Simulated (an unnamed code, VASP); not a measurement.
# TiSeS in two plane-wave programs, part 2 of 2

Wanted: the spread between two codes on one cell, functional and k mesh. The cell is taken from a series of runs on this material, whose earlier steps may have relaxed, scaled, displaced or heated it; both programs get it as it stands.

VASP 6.6.1 and the unnamed code.

So far: Starting point; the unnamed code: zone-centre phonons, PBEsol.

## 3. VASP: zone-centre phonons, PBEsol

Level of this step: PBEsol, no spin polarisation; plane waves and PAW (Ti_sv, S, Se) (VASP).

The same cell, functional, mesh and smearing now go to VASP, with its own data sets.

Lines of VASP's logs that name or quote its potential files are left out.

The input, INCAR:

```
SYSTEM = TiSeS
PREC = Accurate
ENCUT = 500
EDIFF = 1E-08
NELM = 120
ISMEAR = 1
SIGMA = 0.2
LREAL = .FALSE.
ALGO = Normal
GGA = PS
NBANDS = 18
LASPH = .TRUE.
LORBIT = 11
LWAVE = .FALSE.
LCHARG = .FALSE.
ISIF = 2
IBRION = 8
GGA_COMPAT = .FALSE.
NELMDL = -8
KPAR = 2
```

The input, POSCAR:

```
TiSeS
1.0
    3.5463431965      0.0000000000      0.0000000000
   -1.7731715983      3.0712232987      0.0000000000
    0.0000000000      0.0000000000     30.0000000000
Ti S Se
1 1 1
Direct
    0.0000000000      0.0000000000      0.3355106174
    0.3333333333      0.6666666667      0.3780045322
    0.6666666667      0.3333333333      0.2831515170
```

The input, KPOINTS:

```
Automatic mesh
0
Gamma
15 15 1
0 0 0
```

PAW data sets: Ti_sv, S and Se (PBE family, release 64).

Started as:

```
> mpirun -np 2 vasp_std
```

Numbers of over 12 decimals in the logs are rounded to 6 here.

Output:

```text
[banner, memory and clock lines left out]
running    2 mpi-ranks, on    1 nodes
 distrk:  each k-point on    1 cores,    2 groups
 distr:  one band on    1 cores,    1 groups

 POSCAR found type information on POSCAR TiS Se
 POSCAR found :  3 types and       3 ions
|                                                                             |
|               ----> ADVICE to this user running VASP <----                  |
|                                                                             |
|     You enforced a specific xc type in the INCAR file but a different       |
|     [... a line on the potential file left out ...]
|     I HOPE YOU KNOW WHAT YOU ARE DOING!                                     |
|                                                                             |

 LDA part: xc-table for (Slater+PW92), standard interpolation
 POSCAR, INCAR and KPOINTS ok, starting setup
 FFT: planning ... GRIDC
 FFT: planning ... GRID_SOFT
 FFT: planning ... GRID
 WAVECAR not read
 entering main loop
       N       E                     dE             d eps       ncg     rms          rms(c)
DAV:   1     0.169114026737E+03    0.16911E+03   -0.10272E+04  1196   0.962E+02
DAV:   2     0.239619650020E+01   -0.16672E+03   -0.16351E+03  1308   0.235E+02
DAV:   3    -0.226611625495E+02   -0.25057E+02   -0.24986E+02  1664   0.846E+01
DAV:   4    -0.237565958073E+02   -0.10954E+01   -0.10930E+01  1360   0.176E+01
DAV:   5    -0.238456566466E+02   -0.89061E-01   -0.89039E-01  1522   0.389E+00
DAV:   6    -0.238465129057E+02   -0.85626E-03   -0.85622E-03  1392   0.499E-01
DAV:   7    -0.238465494382E+02   -0.36533E-04   -0.36532E-04  1550   0.817E-02
DAV:   8    -0.238465497223E+02   -0.28411E-06   -0.28402E-06  1376   0.890E-03    0.134E+01
DAV:   9    -0.214461603750E+02    0.24004E+01   -0.33135E+01  1276   0.458E+01    0.112E+01
DAV:  10    -0.207252151861E+02    0.72095E+00   -0.24778E+01  1340   0.348E+01    0.593E+00
DAV:  11    -0.202373003920E+02    0.48791E+00   -0.45911E+00  1054   0.170E+01    0.245E+00
DAV:  12    -0.201793614158E+02    0.57939E-01   -0.30084E-01  1098   0.440E+00    0.930E-01
DAV:  13    -0.201716809067E+02    0.76805E-02   -0.33918E-02  1226   0.128E+00    0.453E-01
DAV:  14    -0.201718195878E+02   -0.13868E-03   -0.51348E-03  1190   0.515E-01    0.338E-01
[...]
DAV:  27    -0.201704696879E+02   -0.31136E-05   -0.11058E-07  1174   0.177E-03    0.265E-04
DAV:  28    -0.201704715063E+02   -0.18184E-05   -0.66599E-08  1092   0.117E-03    0.525E-04
DAV:  29    -0.201704724491E+02   -0.94286E-06   -0.33421E-08  1032   0.109E-03    0.152E-04
DAV:  30    -0.201704726387E+02   -0.18955E-06   -0.15819E-09   902   0.235E-04    0.104E-04
DAV:  31    -0.201704727288E+02   -0.90171E-07   -0.16163E-10   700   0.148E-04    0.660E-05
DAV:  32    -0.201704727607E+02   -0.31841E-07    0.40338E-10   660   0.821E-05    0.374E-05
DAV:  33    -0.201704727791E+02   -0.18441E-07    0.39423E-10   702   0.525E-05    0.127E-05
DAV:  34    -0.201704727819E+02   -0.28108E-08    0.52162E-10   644   0.294E-05
   1 F= -.20170473E+02 E0= -.20172137E+02  d E =0.499339E-02
 Linear response reoptimize wavefunctions to high precision
DAV:   1    -0.201704727842E+02   -0.22751E-08    0.52324E-10   676   0.151E-05
DAV:   2    -0.201704727841E+02    0.70941E-10    0.54741E-10   648   0.673E-06
 Linear response DOF=           6
 Linear response progress:
  Degree of freedom:   1/  6
       N       E                     dE             d eps       ncg     rms          rms(c)
RMM:   1    -0.714234335495E+00   -0.71423E+00    0.13410E+01  4070   0.135E+02
RMM:   2    -0.688718745779E+00    0.25516E-01   -0.33986E-01  7129   0.470E+00    0.238E-01
RMM:   3    -0.685623750279E+00    0.30950E-02   -0.23558E-02  8192   0.102E+00    0.124E-01
[...]
RMM:   4    -0.795977944563E+00   -0.79738E-03   -0.18077E-02  1950   0.577E-01    0.138E-01
RMM:   5    -0.795891059570E+00    0.86885E-04   -0.20029E-03  2019   0.291E-01    0.460E-02
RMM:   6    -0.796403107445E+00   -0.51205E-03   -0.77025E-04  2395   0.133E-01    0.223E-02
RMM:   7    -0.796852296112E+00   -0.44919E-03   -0.13618E-04  2157   0.559E-02    0.562E-03
RMM:   8    -0.796958570808E+00   -0.10627E-03   -0.57480E-05  2410   0.299E-02    0.223E-03
RMM:   9    -0.796971652864E+00   -0.13082E-04   -0.20092E-05  2487   0.144E-02    0.101E-03
RMM:  10    -0.796989193292E+00   -0.17540E-04   -0.62805E-06  2493   0.826E-03    0.485E-04
RMM:  11    -0.797000207530E+00   -0.11014E-04   -0.24652E-06  2440   0.483E-03    0.257E-04
RMM:  12    -0.797011042262E+00   -0.10835E-04   -0.13045E-06  2183   0.362E-03    0.302E-04
RMM:  13    -0.797004629802E+00    0.64125E-05    0.32867E-07  2421   0.240E-03    0.136E-04
RMM:  14    -0.797003409284E+00    0.12205E-05   -0.21250E-06  2312   0.183E-03    0.509E-05
RMM:  15    -0.797002990788E+00    0.41850E-06    0.15754E-07  2366   0.142E-03    0.438E-05
RMM:  16    -0.797003892569E+00   -0.90178E-06   -0.36078E-06  2307   0.113E-03    0.293E-05
RMM:  17    -0.797004069892E+00   -0.17732E-06   -0.37373E-07  2479   0.876E-04    0.340E-05
RMM:  18    -0.797003600818E+00    0.46907E-06   -0.78376E-07  2409   0.721E-04    0.251E-05
RMM:  19    -0.797004076644E+00   -0.47583E-06   -0.13572E-07  2413   0.592E-04    0.166E-05
[...]
RMM:  11    -0.101890200987E+00    0.23636E-06   -0.33218E-06 10989   0.916E-04    0.866E-05
RMM:  12    -0.101890062104E+00    0.13888E-06   -0.10294E-06 10947   0.492E-04    0.619E-05
RMM:  13    -0.101890010908E+00    0.51195E-07   -0.14055E-06 10737   0.301E-04    0.117E-05
RMM:  14    -0.101890059315E+00   -0.48407E-07   -0.56773E-07 11082   0.180E-04    0.103E-05
RMM:  15    -0.101890113380E+00   -0.54065E-07   -0.18751E-07 10859   0.118E-04    0.326E-06
RMM:  16    -0.101890124232E+00   -0.10852E-07   -0.10611E-07 11143   0.798E-05    0.199E-06
RMM:  17    -0.101890137818E+00   -0.13586E-07   -0.49706E-08 10944   0.597E-05    0.142E-06
RMM:  18    -0.101890143411E+00   -0.55930E-08   -0.61626E-08 10922   0.481E-05    0.112E-06
 first order change of Fermi-energy   0.35414E-03
 force on displaced ion       2 direction 1 :  -4.564   0.001   0.001
 Linear response progress:
  Degree of freedom:   4/  6
       N       E                     dE             d eps       ncg     rms          rms(c)
RMM:   1    -0.160613591310E+00   -0.16061E+00   -0.14587E-01  2392   0.196E+00
RMM:   2    -0.144240962909E+00    0.16373E-01   -0.11867E-02  1911   0.586E-01    0.176E-01
RMM:   3    -0.144558574883E+00   -0.31761E-03   -0.18382E-03  1817   0.324E-01    0.166E-01
RMM:   4    -0.144381819316E+00    0.17676E-03   -0.59228E-04  1831   0.220E-01    0.642E-02
RMM:   5    -0.144511917723E+00   -0.13010E-03   -0.26459E-04  2007   0.942E-02    0.338E-02
RMM:   6    -0.144547839499E+00   -0.35922E-04   -0.85188E-05  2172   0.544E-02    0.150E-02
RMM:   7    -0.144512630074E+00    0.35209E-04   -0.24443E-05  2389   0.265E-02    0.701E-03
RMM:   8    -0.144500037251E+00    0.12593E-04   -0.56437E-06  2311   0.135E-02    0.205E-03
RMM:   9    -0.144508260475E+00   -0.82232E-05   -0.53661E-06  2467   0.633E-03    0.156E-03
RMM:  10    -0.144505498675E+00    0.27618E-05    0.10258E-05  2361   0.365E-03    0.378E-04
RMM:  11    -0.144504216743E+00    0.12819E-05   -0.46825E-07  2472   0.179E-03    0.154E-04
RMM:  12    -0.144502718058E+00    0.14987E-05    0.34846E-07  2396   0.949E-04    0.124E-04
RMM:  13    -0.144502306590E+00    0.41147E-06   -0.12386E-06  2335   0.571E-04    0.645E-05
RMM:  14    -0.144501745236E+00    0.56135E-06    0.79468E-07  2257   0.436E-04    0.765E-05
RMM:  15    -0.144501583087E+00    0.16215E-06    0.78572E-07  2425   0.263E-04    0.287E-05
RMM:  16    -0.144501545139E+00    0.37948E-07    0.46613E-07  2374   0.180E-04    0.250E-05
RMM:  17    -0.144501510108E+00    0.35031E-07    0.41341E-07  2476   0.116E-04    0.126E-05
RMM:  18    -0.144501507996E+00    0.21114E-08    0.16329E-07  2305   0.984E-05    0.559E-06
RMM:  19    -0.144501509461E+00   -0.14649E-08    0.18671E-07  2481   0.687E-05    0.337E-06
RMM:  20    -0.144501505615E+00    0.38461E-08   -0.17657E-08  2411   0.563E-05    0.146E-06
 first order change of Fermi-energy  -0.14545E+01
 force on displaced ion       2 direction 3 :   0.000  -0.000  -8.174
 Linear response progress:
  Degree of freedom:   5/  6
       N       E                     dE             d eps       ncg     rms          rms(c)
RMM:   1    -0.811546219265E-01   -0.81155E-01   -0.17888E-02 10032   0.137E+00
RMM:   2    -0.754916171666E-01    0.56630E-02   -0.51505E-03  7815   0.370E-01    0.725E-02
RMM:   3    -0.758296736488E-01   -0.33806E-03   -0.13416E-03  9321   0.134E-01    0.430E-02
RMM:   4    -0.762339984220E-01   -0.40432E-03   -0.28569E-04  9088   0.779E-02    0.803E-03
RMM:   5    -0.762101408297E-01    0.23858E-04   -0.92025E-05 10035   0.352E-02    0.497E-03
RMM:   6    -0.762129871270E-01   -0.28463E-05   -0.16660E-05 10059   0.154E-02    0.247E-03
RMM:   7    -0.762171279188E-01   -0.41408E-05   -0.72848E-07  9629   0.848E-03    0.230E-03
RMM:   8    -0.762192856357E-01   -0.21577E-05   -0.24320E-06  9495   0.479E-03    0.728E-04
RMM:   9    -0.762210752289E-01   -0.17896E-05    0.16259E-06 10760   0.247E-03    0.228E-04
RMM:  10    -0.762215824923E-01   -0.50726E-06    0.20112E-07 10927   0.115E-03    0.107E-04
RMM:  11    -0.762219188757E-01   -0.33638E-06    0.48543E-07 10965   0.616E-04    0.304E-05
RMM:  12    -0.762218768433E-01    0.42032E-07    0.78699E-09 10971   0.338E-04    0.207E-05
RMM:  13    -0.762218975667E-01   -0.20723E-07   -0.17889E-08 10869   0.200E-04    0.626E-06
RMM:  14    -0.762218887821E-01    0.87847E-08   -0.41287E-08 11098   0.119E-04    0.533E-06
 first order change of Fermi-energy   0.40663E-03
 force on displaced ion       3 direction 1 :  -2.779  -0.000  -0.002
 Linear response progress:
  Degree of freedom:   6/  6
       N       E                     dE             d eps       ncg     rms          rms(c)
RMM:   1    -0.127936631431E+00   -0.12794E+00   -0.35408E-03  2368   0.147E+00
RMM:   2    -0.121496558758E+00    0.64401E-02   -0.49924E-03  1946   0.365E-01    0.103E-01
RMM:   3    -0.121696414878E+00   -0.19986E-03   -0.87009E-04  2046   0.146E-01    0.795E-02
RMM:   4    -0.121824979376E+00   -0.12856E-03   -0.37388E-04  2060   0.130E-01    0.581E-02
RMM:   5    -0.121886217401E+00   -0.61238E-04   -0.11549E-04  1997   0.674E-02    0.146E-02
RMM:   6    -0.121872994876E+00    0.13223E-04   -0.43394E-05  2401   0.335E-02    0.817E-03
RMM:   7    -0.121864329266E+00    0.86656E-05   -0.10541E-05  2370   0.171E-02    0.300E-03
RMM:   8    -0.121867659028E+00   -0.33298E-05   -0.69235E-06  2482   0.771E-03    0.261E-03
RMM:   9    -0.121868336959E+00   -0.67793E-06   -0.28701E-06  2443   0.412E-03    0.182E-03
RMM:  10    -0.121870787691E+00   -0.24507E-05   -0.45829E-07  2225   0.372E-03    0.109E-03
RMM:  11    -0.121869814225E+00    0.97347E-06   -0.64359E-07  2240   0.193E-03    0.176E-04
RMM:  12    -0.121869757498E+00    0.56727E-07   -0.81894E-07  2391   0.939E-04    0.927E-05
RMM:  13    -0.121869940250E+00   -0.18275E-06   -0.70498E-07  2482   0.511E-04    0.526E-05
RMM:  14    -0.121869996918E+00   -0.56668E-07   -0.43381E-07  2512   0.276E-04    0.294E-05
RMM:  15    -0.121870235652E+00   -0.23873E-06   -0.87273E-08  2210   0.230E-04    0.361E-05
RMM:  16    -0.121870361185E+00   -0.12553E-06   -0.52858E-08  2300   0.144E-04    0.217E-05
RMM:  17    -0.121870396356E+00   -0.35170E-07    0.30490E-08  2482   0.851E-05    0.860E-06
RMM:  18    -0.121870416784E+00   -0.20428E-07   -0.77914E-08  2361   0.696E-05    0.106E-05
RMM:  19    -0.121870422566E+00   -0.57821E-08   -0.42680E-08  2440   0.499E-05    0.101E-05
 first order change of Fermi-energy  -0.14052E+00
 force on displaced ion       3 direction 3 :  -0.000   0.000  -8.642
 Linear response finished
```

Hardware: 2 MPI ranks of AMD EPYC 7R43 (Zen 3), shared host.

OUTCAR, selected parts (step 3):

```text
ion  position               nearest neighbor table
   1  0.000  0.000  0.336-   2 2.41   2 2.41   2 2.41   3 2.58   3 2.58   3 2.58
   2  0.333  0.667  0.378-   1 2.41   1 2.41   1 2.41
   3  0.667  0.333  0.283-   1 2.58   1 2.58   1 2.58

  LATTYP: Found a hexagonal cell.
 ALAT       =     3.5463431965
 C/A-ratio  =     8.4594181493

 Subroutine GETGRP returns: Found  6 space group operations
 (whereof  6 operations were pure point group operations)

The static configuration has the point symmetry C_3v.

 Found     27 irreducible k-points:

   k-points           NKPTS =     27   k-points in BZ     NKDIM =     27   number of bands    NBANDS=     18

   dimension x,y,z NGX =    28 NGY =   28 NGZ =  224
   dimension x,y,z NGXF=    56 NGYF=   56 NGZF=  448

   ENCUT  =  500.0 eV  36.75 Ry    6.06 a.u.   6.47  6.47 54.70*2*pi/ulx,y,z

   NELECT =      24.0000    total number of electrons

 k-points in reciprocal lattice and weights: Automatic mesh
   0.00000000  0.00000000  0.00000000       0.004
   0.06666667  0.00000000  0.00000000       0.027
   0.13333333  0.00000000  0.00000000       0.027
   0.20000000  0.00000000  0.00000000       0.027
   0.26666667  0.00000000  0.00000000       0.027
   0.33333333 -0.00000000  0.00000000       0.027
   0.40000000  0.00000000  0.00000000       0.027
   0.46666667 -0.00000000  0.00000000       0.027
   0.06666667  0.06666667  0.00000000       0.027
[...]
0.33333333  0.26666667  0.00000000       0.053
   0.33333333  0.33333333  0.00000000       0.009

 average (electrostatic) potential at core
       1 -85.1857       2 -94.8917       3 -61.1959

  Total       -1.9961826     -1.9961826      0.0405625      0.0000000      0.0000000      0.0000000
  in kB       -9.7880784     -9.7880784      0.1988942      0.0000000      0.0000000      0.0000000
  external PRESSURE =      -6.4590875 kB  Pullay stress =       0.0000000 kB

  energy-cutoff  :      500.00
  volume of cell :      326.75
      direct lattice vectors                 reciprocal lattice vectors
     3.546343197  0.000000000  0.000000000     0.281980605  0.162801578  0.000000000
    -1.773171598  3.071223299  0.000000000     0.000000000  0.325603156  0.000000000
     0.000000000  0.000000000 30.000000000     0.000000000  0.000000000  0.033333333

 POSITION                                       TOTAL-FORCE (eV/Angst)
 -----------------------------------------------------------------------------------
      0.00000      0.00000     10.06532         0.000000     -0.000000      0.005050
     -0.00000      2.04748     11.34014        -0.000000      0.000000      0.018661
      1.77317      1.02374      8.49455        -0.000000      0.000000     -0.023712
 -----------------------------------------------------------------------------------
    total drift:                                0.000000      0.000000     -0.000107

 Eigenvectors and eigenvalues of the dynamical matrix
 ----------------------------------------------------

   1 f  =   10.071081 THz    63.278468 2PiTHz  335.935101 cm-1    41.650625 meV
             X         Y         Z           dx          dy          dz
      0.000000  0.000000 10.065319     0.000000    0.000000    0.738274
     -0.000000  2.047482 11.340136     0.000000   -0.000000   -0.655939
      1.773172  1.023741  8.494546    -0.000000    0.000000   -0.157146

   2 f  =    7.119391 THz    44.732455 2PiTHz  237.477331 cm-1    29.443423 meV
             X         Y         Z           dx          dy          dz
      0.000000  0.000000 10.065319     0.000000    0.000000   -0.391852
     -0.000000  2.047482 11.340136     0.000000   -0.000000   -0.606731
      1.773172  1.023741  8.494546    -0.000000   -0.000000    0.691614

   3 f  =    6.652674 THz    41.799985 2PiTHz  221.909325 cm-1    27.513237 meV
             X         Y         Z           dx          dy          dz
      0.000000  0.000000 10.065319     0.293311   -0.254564   -0.000000
     -0.000000  2.047482 11.340136    -0.667475    0.579300   -0.000000
      1.773172  1.023741  8.494546     0.197018   -0.170992   -0.000000

   4 f  =    6.652674 THz    41.799985 2PiTHz  221.909325 cm-1    27.513237 meV
             X         Y         Z           dx          dy          dz
      0.000000  0.000000 10.065319     0.254564    0.293311    0.000000
     -0.000000  2.047482 11.340136    -0.579300   -0.667475    0.000000
      1.773172  1.023741  8.494546     0.170992    0.197018    0.000000

   5 f  =    3.584255 THz    22.520536 2PiTHz  119.557866 cm-1    14.823279 meV
             X         Y         Z           dx          dy          dz
      0.000000  0.000000 10.065319     0.558963   -0.485087    0.000000
     -0.000000  2.047482 11.340136     0.098559   -0.085533    0.000000
      1.773172  1.023741  8.494546    -0.498250    0.432398    0.000000

   6 f  =    3.584255 THz    22.520536 2PiTHz  119.557866 cm-1    14.823279 meV
             X         Y         Z           dx          dy          dz
      0.000000  0.000000 10.065319    -0.485087   -0.558963    0.000000
     -0.000000  2.047482 11.340136    -0.085533   -0.098559    0.000000
      1.773172  1.023741  8.494546     0.432398    0.498250    0.000000

   7 f/i=    0.000702 THz     0.004412 2PiTHz    0.023423 cm-1     0.002904 meV
             X         Y         Z           dx          dy          dz
      0.000000  0.000000 10.065319    -0.525447   -0.159130   -0.000000
     -0.000000  2.047482 11.340136    -0.430000   -0.130224   -0.000000
      1.773172  1.023741  8.494546    -0.674533   -0.204280   -0.000000

   8 f/i=    0.000702 THz     0.004412 2PiTHz    0.023423 cm-1     0.002904 meV
             X         Y         Z           dx          dy          dz
      0.000000  0.000000 10.065319    -0.159130    0.525447    0.000000
     -0.000000  2.047482 11.340136    -0.130224    0.430000    0.000000
      1.773172  1.023741  8.494546    -0.204280    0.674533    0.000000

   9 f/i=    0.001989 THz     0.012498 2PiTHz    0.066351 cm-1     0.008226 meV
             X         Y         Z           dx          dy          dz
      0.000000  0.000000 10.065319     0.000000    0.000000   -0.549002
     -0.000000  2.047482 11.340136     0.000000    0.000000   -0.449023
      1.773172  1.023741  8.494546     0.000000    0.000000   -0.704965

 ELASTIC MODULI CONTR FROM IONIC RELAXATION (kBar)
 Direction    XX          YY          ZZ          XY          YZ          ZX
 --------------------------------------------------------------------------------
 XX         -74.7266    -55.3441   -115.0589      0.0000     32.5062     -0.0000
 YY         -55.3441    -74.7266   -115.0589      0.0000    -32.5062      0.0000
 ZZ        -115.0589   -115.0589   -212.3800      0.0000      0.0000      0.0000
 XY           0.0000      0.0000      0.0000     -9.6912      0.0000     29.5923
 YZ          32.5062    -32.5062      0.0000      0.0000   -124.6421      0.0000
 ZX          -0.0000      0.0000      0.0000     29.5923      0.0000    -97.7668
 --------------------------------------------------------------------------------
```

## 4. Comparison

Known differences besides the potentials themselves: the unnamed code cuts the interaction across the vacuum, VASP repeats the sheet without a dipole correction; the data sets hold 34 valence electrons in the unnamed code (on its PAW soft_1 files) and 24 in VASP; the cutoff is 420 eV in the unnamed code and 500 eV in VASP; the unnamed code makes its cores anew for this functional, VASP keeps those of its PBE data sets. Total energies have different zeros and are not compared.

Both answers:

```csv
quantity,unnamed code,VASP,difference
optical mode 1 to 2 (cm⁻¹),118.2,119.6,-1.16 %
optical mode 3 to 4 (cm⁻¹),221.3,221.9,-0.28 %
optical mode 5 (cm⁻¹),237.2,237.5,-0.13 %
optical mode 6 (cm⁻¹),335.9,335.9,-0.01 %
```

Modes are paired by rising frequency, not by their patterns, so a pair may set unlike modes beside each other; they are those without the splitting of longitudinal modes. Where the cell holds vacuum, a pressure given here is an average over it and none of the material.

## 5. Outcome

```yaml
r_m_s_difference_of_the_optical_zone_centre_modes_each_program_s_sorted_by_frequency_zone_centre_phonons_pbesol: 0.89 cm⁻¹
difference_in_optical_mode_1_to_2_zone_centre_phonons_pbesol: -1.2 %
```

In words: The r.m.s. difference of the optical zone-centre modes, each program's sorted by frequency is 0.89 cm⁻¹ (zone-centre phonons, PBEsol). The data sets hold unlike numbers of valence electrons (34 in the unnamed code and 24 in VASP), so part of the differences may come from the potentials. Among the rows given in per cent, the largest difference of the zone-centre phonons, PBEsol pair is in optical mode 1 to 2, -1.2 %. How closely two codes agree says nothing of how well the functional describes the real material.

[Lines on the potential files, build, host, timing and source positions are cut from VASP's logs without a mark.]

[Logs are printed without paths, hosts, clocks, repeated set-up lines and the standing remarks that a program may print on its own settings, such as how far it seeks lower states.]

[Hosts, paths, dates, database ids (printed as entryN), source tags and the programs' standing remarks are cut or masked in the printed files.]

[VASP runs that did not converge can be left out without a line of their own.]
